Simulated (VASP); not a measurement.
# Band-edge properties of AsP (Fm-3m), part 2 of 3

Wanted: where the band edges of AsP lie, how heavy the carriers are and how strain moves the gap. The cell is generated by rule, not measured, and may not be a known phase.

VASP 6.6.1, plane waves and PAW; the level of theory is named at each step.

So far. Step 3 (Bands on a dense mesh): At -4.2 GPa the cell is away from the equilibrium volume of this level: left free, it would shrink.

The structure was built from a prototype and need not be the compound's stable phase.

### 4. Bands with spin-orbit coupling

This step: PBE, spin-orbit coupling; plane waves and PAW (As, P); invented cell (VASP 6.6.1).

Spin-orbit coupling can split and shift the band edges, more so for heavy elements, so the bands are solved again with spinors.

INCAR reads:

```
SYSTEM = AsP
PREC = Accurate
ENCUT = 400
EDIFF = 1E-06
NELM = 100
ISMEAR = 0
SIGMA = 0.02
LREAL = .FALSE.
ALGO = Normal
GGA = PE
LNONCOLLINEAR = .TRUE.
MAGMOM = 0 0 0 0 0 0
NBANDS = 22
GGA_COMPAT = .FALSE.
LASPH = .TRUE.
LSORBIT = .TRUE.
LORBIT = 11
LWAVE = .FALSE.
LCHARG = .FALSE.
KPAR = 4
ISIF = 2
```

POSCAR reads:

```
AsP
1.0
    0.0000000000      2.6500000000      2.6500000000
    2.6500000000      0.0000000000      2.6500000000
    2.6500000000      2.6500000000      0.0000000000
As P
1 1
Direct
    0.0000000000      0.0000000000      0.0000000000
    0.5000000000      0.5000000000      0.5000000000
```

KPOINTS reads:

```
Automatic mesh
0
Gamma
10 10 10
0 0 0
```

KPOINTS_OPT reads:

```
Line mode
16
Line-mode
Reciprocal
  0.00000000   0.00000000   0.00000000 GAMMA
  0.50000000   0.00000000   0.50000000 X

  0.50000000   0.00000000   0.50000000 X
  0.50000000   0.25000000   0.75000000 W

  0.50000000   0.25000000   0.75000000 W
  0.37500000   0.37500000   0.75000000 K

  0.37500000   0.37500000   0.75000000 K
  0.00000000   0.00000000   0.00000000 GAMMA

  0.00000000   0.00000000   0.00000000 GAMMA
  0.50000000   0.50000000   0.50000000 L

  0.50000000   0.50000000   0.50000000 L
  0.62500000   0.25000000   0.62500000 U

  0.62500000   0.25000000   0.62500000 U
  0.50000000   0.25000000   0.75000000 W

  0.50000000   0.25000000   0.75000000 W
  0.50000000   0.50000000   0.50000000 L

  0.50000000   0.50000000   0.50000000 L
  0.37500000   0.37500000   0.75000000 K

  0.62500000   0.25000000   0.62500000 U
  0.50000000   0.00000000   0.50000000 X
```

PAW data sets: As and P (PBE family, release 64).

Launch:

```sh
> mpirun -np 4 vasp_ncl
```

Log:

```text
[... set-up lines as in an earlier step ...]
 entering main loop
       N       E                     dE             d eps       ncg     rms          rms(c)
DAV:   1     0.220295795678E+02    0.22030E+02   -0.35012E+03  2068   0.635E+02
DAV:   2    -0.831911275980E+01   -0.30349E+02   -0.29065E+02  2802   0.122E+02
DAV:   3    -0.971651461382E+01   -0.13974E+01   -0.13762E+01  2654   0.229E+01
DAV:   4    -0.972602613469E+01   -0.95115E-02   -0.95065E-02  2504   0.230E+00
DAV:   5    -0.972610858960E+01   -0.82455E-04   -0.82451E-04  2578   0.209E-01    0.392E+00
DAV:   6    -0.970102516436E+01    0.25083E-01   -0.76438E-02  2362   0.150E+00    0.236E+00
DAV:   7    -0.970509832306E+01   -0.40732E-02   -0.12106E-02  2410   0.716E-01    0.103E+00
DAV:   8    -0.970654338700E+01   -0.14451E-02   -0.13254E-03  2374   0.275E-01    0.122E-01
DAV:   9    -0.970657408362E+01   -0.30697E-04   -0.11070E-04  2474   0.721E-02    0.863E-02
DAV:  10    -0.970660976264E+01   -0.35679E-04   -0.51905E-05  2374   0.444E-02    0.279E-02
DAV:  11    -0.970661663101E+01   -0.68684E-05   -0.16622E-05  2376   0.267E-02    0.663E-03
DAV:  12    -0.970661702189E+01   -0.39089E-06   -0.17122E-06  2334   0.835E-03
   1 F= -.97066170E+01 E0= -.97063923E+01  d E =-.449526E-03  mag=    -0.0000     0.0000     0.0000
 Start KPOINTS_OPT (optional k-point list driver)
k-point batch [1-47\160]
       N       E                     dE             ncg
DAV:   1     0.145536092322E+04   -0.11305E+05     2068
DAV:   2     0.638301807050E+02   -0.13915E+04     2876
DAV:   3     0.749118794979E+01   -0.56339E+02     2604
DAV:   4     0.711080972348E+01   -0.38038E+00     2664
DAV:   5     0.710757009129E+01   -0.32396E-02     2648
DAV:   6     0.710752680243E+01   -0.43289E-04     2740
DAV:   7     0.710752618097E+01   -0.62146E-06     2270
[...]
k-point batch [142-160\160]
       N       E                     dE             ncg
DAV:   1     0.881637182142E+04   -0.57201E+04      836
DAV:   2     0.825139160568E+04   -0.56498E+03     1222
DAV:   3     0.823189313800E+04   -0.19498E+02     1068
DAV:   4     0.823178555591E+04   -0.10758E+00     1058
DAV:   5     0.823178461292E+04   -0.94299E-03     1050
DAV:   6     0.823178460004E+04   -0.12879E-04     1082
DAV:   7     0.823178459987E+04   -0.17420E-06      892
```

It took 98 s on 4 MPI ranks of AMD EPYC 7R43, shared host; peak memory 0.89 GiB.

Parts of OUTCAR (step 4):

```text
The static configuration has the point symmetry O_h .

 Found     47 irreducible k-points:

   k-points           NKPTS =     47   k-points in BZ     NKDIM =     47   number of bands    NBANDS=     22

   NELECT =      10.0000    total number of electrons

 E-fermi :   6.5581

 k-point     1 :       0.0000    0.0000    0.0000
  band No.  band energies     occupation
    ...
      6       4.5176      1.00000
      7       4.7153      1.00000
      8       4.7153      1.00000
      9       4.7153      1.00000
     10       4.7153      1.00000
     11      10.5116      0.00000
     12      10.5116      0.00000
     13      10.8072      0.00000
     14      10.8072      0.00000
     15      10.8072      0.00000
    ...

 k-point     2 :       0.1000    0.0000    0.0000
  band No.  band energies     occupation
    ...
      6       4.5796      1.00000
      7       4.7202      1.00000
      8       4.7202      1.00000
      9       5.1970      1.00000
     10       5.1970      1.00000
     11       9.8445      0.00000
     12       9.8445      0.00000
     13      10.0394      0.00000
     14      10.0394      0.00000
     15      10.3492      0.00000
    ...

  Total       -1.0550793     -1.0550793     -1.0550793      0.0000000      0.0000000     -0.0000000
  in kB      -45.4180043    -45.4180043    -45.4180043      0.0000000      0.0000000     -0.0000000
  external PRESSURE =     -45.4180043 kB  Pullay stress =       0.0000000 kB

 POSITION                                       TOTAL-FORCE (eV/Angst)
 -----------------------------------------------------------------------------------
      0.00000      0.00000      0.00000        -0.000000      0.000000      0.000000
      2.65000      2.65000      2.65000         0.000000     -0.000000     -0.000000
 -----------------------------------------------------------------------------------
    total drift:                               -0.000000     -0.000000     -0.000000

  FREE ENERGIE OF THE ION-ELECTRON SYSTEM (eV)
  ---------------------------------------------------
  free  energy   TOTEN  =        -9.7066170219 eV

  energy  without entropy=       -9.7061674958  energy(sigma->0) =       -9.70639226

 Spin-Orbit-Coupling matrix elements
 Ion:    1  E_soc:     -0.0250085
 Ion:    2  E_soc:     -0.0010090

 total charge
# of ion       s       p       d       tot
------------------------------------------
    1        1.299   1.272   0.064   2.635
    2        1.099   1.278   0.000   2.377
--------------------------------------------------
tot          2.398   2.550   0.064   5.011

 magnetization (x)
# of ion       s       p       d       tot
------------------------------------------
    1        0.000  -0.000  -0.000  -0.000
    2        0.000  -0.000   0.000  -0.000
--------------------------------------------------
tot          0.000  -0.000  -0.000  -0.000

 magnetization (y)
# of ion       s       p       d       tot
------------------------------------------
    1        0.000  -0.000  -0.000  -0.000
    2        0.000   0.000   0.000   0.000
--------------------------------------------------
tot          0.000   0.000  -0.000   0.000

 magnetization (z)
# of ion       s       p       d       tot
------------------------------------------
    1        0.000   0.000  -0.000  -0.000
    2       -0.000  -0.000   0.000  -0.000
--------------------------------------------------
tot         -0.000  -0.000  -0.000  -0.000

[... 7 parts as in an earlier step ...]

[... 5 further parts left out ...]
```

LASPH is on here and off in scalar runs of this session, so a comparison with those holds both changes.

Numbers from this step:

```
SCF cycles              : 12
bands                   : 22
irreducible k-points    : 47
free energy (TOTEN)     : -9.707 eV
energy at zero smearing : -9.706 eV
Fermi energy            : 6.558 eV
pressure                : -4.542 GPa
```

The spin moment in the PAW sphere vanishes on all atoms.

On-site spin-orbit energy by atom:

| atom | on-site spin-orbit energy (eV) |
| --- | --- |
| As1 | -0.0250 |
| P2 | -0.0010 |

The electronic bands at the labelled points (eV, zero at the Fermi level; # counts the bands kept):

| point | #7 | #8 | #9 | #10 | #11 | #12 | #13 | #14 |
| --- | --- | --- | --- | --- | --- | --- | --- | --- |
| Γ | -1.84 | -1.84 | 3.95 | 3.95 | 4.25 | 4.25 | 4.25 | 4.25 |
| 0.53 of the way | -2.95 | -2.95 | 3.29 | 3.29 | 3.44 | 3.44 | 5.03 | 5.03 |
| X | -4.30 | -4.30 | 2.28 | 2.28 | 6.21 | 6.21 | 6.45 | 6.45 |
| 0.53 of the way | -2.62 | -2.62 | 3.58 | 3.58 | 3.65 | 3.65 | 6.60 | 6.60 |
| W | 0.07 | 0.07 | 0.45 | 0.45 | 6.26 | 6.26 | 6.28 | 6.28 |
| 0.53 of the way | -1.67 | -1.67 | 2.19 | 2.19 | 5.01 | 5.01 | 6.08 | 6.08 |
| K | -3.16 | -3.16 | 3.57 | 3.57 | 4.44 | 4.44 | 4.99 | 4.99 |
| 0.47 of the way | -0.25 | -0.25 | 0.00 | 0.00 | 1.18 | 1.18 | 5.17 | 5.17 |
| Γ | -1.84 | -1.84 | 3.95 | 3.95 | 4.25 | 4.25 | 4.25 | 4.25 |
| 0.47 of the way | -0.52 | -0.52 | 1.62 | 1.62 | 1.76 | 1.76 | 2.62 | 2.62 |
| L | -0.85 | -0.85 | -0.64 | -0.64 | 0.51 | 0.51 | 0.67 | 0.67 |
| 0.47 of the way | -1.84 | -1.84 | 1.30 | 1.30 | 2.48 | 2.48 | 4.00 | 4.00 |
| U | -3.16 | -3.16 | 3.57 | 3.57 | 4.44 | 4.44 | 4.99 | 4.99 |
| 0.53 of the way | -1.42 | -1.42 | 1.94 | 1.94 | 5.13 | 5.13 | 6.29 | 6.29 |
| W | 0.07 | 0.07 | 0.45 | 0.45 | 6.26 | 6.26 | 6.28 | 6.28 |
| 0.47 of the way | -0.22 | -0.22 | 0.07 | 0.07 | 4.52 | 4.52 | 4.71 | 4.71 |
| L | -0.85 | -0.85 | -0.64 | -0.64 | 0.51 | 0.51 | 0.67 | 0.67 |
| 0.47 of the way | -1.84 | -1.84 | 1.30 | 1.30 | 2.48 | 2.48 | 4.00 | 4.00 |
| K | -3.16 | -3.16 | 3.57 | 3.57 | 4.44 | 4.44 | 4.99 | 4.99 |
| jump to U | -3.16 | -3.16 | 3.57 | 3.57 | 4.44 | 4.44 | 4.99 | 4.99 |
| 0.53 of the way | -3.99 | -3.99 | 2.85 | 2.85 | 5.38 | 5.38 | 5.92 | 5.92 |
| X | -4.30 | -4.30 | 2.28 | 2.28 | 6.21 | 6.21 | 6.45 | 6.45 |

Of the projections kept (As, P), the largest for each band there; the rest of the weight can lie on other orbitals:

| point | #7 | #8 | #9 | #10 | #11 | #12 | #13 | #14 |
| --- | --- | --- | --- | --- | --- | --- | --- | --- |
| Γ | P 0.54 | P 0.54 | As 0.57 | As 0.57 | As 0.59 | As 0.59 | As 0.59 | As 0.59 |
| X | As 0.51 | As 0.51 | As 1.00 | As 1.00 | As 0.52 | As 0.52 | As 0.53 | As 0.53 |
| W | P 0.80 | P 0.80 | As 0.85 | As 0.85 | P 0.72 | P 0.72 | P 0.72 | P 0.72 |
| K | As 0.51 | As 0.51 | As 0.56 | As 0.56 | P 0.68 | P 0.68 | As 0.82 | As 0.82 |
| Γ | P 0.54 | P 0.54 | As 0.57 | As 0.57 | As 0.59 | As 0.59 | As 0.59 | As 0.59 |
| L | As 1.00 | As 1.00 | As 1.00 | As 1.00 | P 0.52 | P 0.52 | As 0.54 | As 0.54 |

### 5. Orbitals for bands with HSE06

This step: PBE; plane waves and PAW (As, P); invented cell (VASP 6.6.1).

The hybrid starts from PBE orbitals, which saves many expensive cycles.

INCAR reads:

```
SYSTEM = AsP
PREC = Accurate
ENCUT = 400
EDIFF = 1E-05
NELM = 100
ISMEAR = 0
SIGMA = 0.02
LREAL = .FALSE.
ALGO = Normal
GGA = PE
NBANDS = 11
LORBIT = 11
LWAVE = .TRUE.
LCHARG = .FALSE.
KPAR = 4
```

POSCAR is that of step 4.

KPOINTS reads:

```
Automatic mesh
0
Gamma
6 6 6
0 0 0
```

Launch:

```sh
> mpirun -np 4 vasp_std
```

Log:

```text
[... set-up lines as in an earlier step ...]
 entering main loop
       N       E                     dE             d eps       ncg     rms          rms(c)
DAV:   1     0.138246317681E+02    0.13825E+02   -0.38079E+03   352   0.629E+02
DAV:   2    -0.884299394633E+01   -0.22668E+02   -0.21979E+02   497   0.103E+02
DAV:   3    -0.966911707764E+01   -0.82612E+00   -0.81475E+00   440   0.174E+01
DAV:   4    -0.967429105731E+01   -0.51740E-02   -0.51732E-02   442   0.163E+00
DAV:   5    -0.967432532553E+01   -0.34268E-04   -0.34267E-04   420   0.124E-01    0.403E+00
DAV:   6    -0.963245414667E+01    0.41871E-01   -0.22703E-01   388   0.174E+00    0.242E+00
DAV:   7    -0.963646510806E+01   -0.40110E-02   -0.20715E-02   421   0.843E-01    0.102E+00
DAV:   8    -0.963762221937E+01   -0.11571E-02   -0.26795E-03   406   0.285E-01    0.625E-02
DAV:   9    -0.963765758169E+01   -0.35362E-04   -0.36363E-04   440   0.981E-02    0.558E-02
DAV:  10    -0.963768068627E+01   -0.23105E-04   -0.55715E-05   400   0.525E-02    0.180E-02
DAV:  11    -0.963768011848E+01    0.56779E-06   -0.77344E-06   230   0.109E-02
   1 F= -.96376801E+01 E0= -.96373944E+01  d E =-.571359E-03
 writing wavefunctions
```

The job ended after 5 s (4 MPI ranks; peak memory 0.4 GiB).

From OUTCAR (step 5):

```text
   k-points           NKPTS =     16   k-points in BZ     NKDIM =     16   number of bands    NBANDS=     11

   NELECT =      10.0000    total number of electrons

 E-fermi :   6.6971

 k-point     1 :       0.0000    0.0000    0.0000
  band No.  band energies     occupation
      1      -8.3436      2.00000
      2       2.3384      2.00000
      3       4.6581      2.00000
      4       4.6581      2.00000
      5       4.6581      2.00000
      6      10.7061      0.00000
      7      10.7061      0.00000
      8      10.7061      0.00000
      9      12.1397      0.00000
     10      12.1397      0.00000
    ...

  Total       -0.8308097     -0.8308097     -0.8308097     -0.0000000      0.0000000     -0.0000000
  in kB      -35.7638709    -35.7638709    -35.7638709     -0.0000000      0.0000000     -0.0000000
  external PRESSURE =     -35.7638709 kB  Pullay stress =       0.0000000 kB

 POSITION                                       TOTAL-FORCE (eV/Angst)
 -----------------------------------------------------------------------------------
      0.00000      0.00000      0.00000         0.000000      0.000000      0.000000
      2.65000      2.65000      2.65000        -0.000000     -0.000000     -0.000000
 -----------------------------------------------------------------------------------
    total drift:                                0.000000     -0.000000     -0.000000

  FREE ENERGIE OF THE ION-ELECTRON SYSTEM (eV)
  ---------------------------------------------------
  free  energy   TOTEN  =        -9.6376801185 eV

  energy  without entropy=       -9.6371087593  energy(sigma->0) =       -9.63739444

[... 6 parts as in an earlier step ...]

[... 10 further parts left out ...]
```

The k-mesh is coarse for a metal.

This step gave:

| Item | Value |
| --- | --- |
| SCF cycles | 11 |
| bands | 11 |
| irreducible k-points | 16 |
| free energy (TOTEN) | -9.638 eV |
| energy at zero smearing | -9.637 eV |
| Fermi energy | 6.697 eV |
| pressure | -3.576 GPa |

The run ends at a pressure of -3.58 GPa.

[end of part 2 of 3]

[Lines on the potential files, build, host, timing and source positions are cut from VASP's logs without a mark.]

[Logs are printed without paths, hosts, clocks, repeated set-up lines and the standing remarks that a program may print on its own settings, such as how far it seeks lower states.]

[Hosts, paths, dates, database ids (printed as entryN), source tags and the programs' standing remarks are cut or masked in the printed files.]

[In band tables of VASP the shares of atoms and orbitals are scaled to a sum of 1 inside the atoms' spheres.]
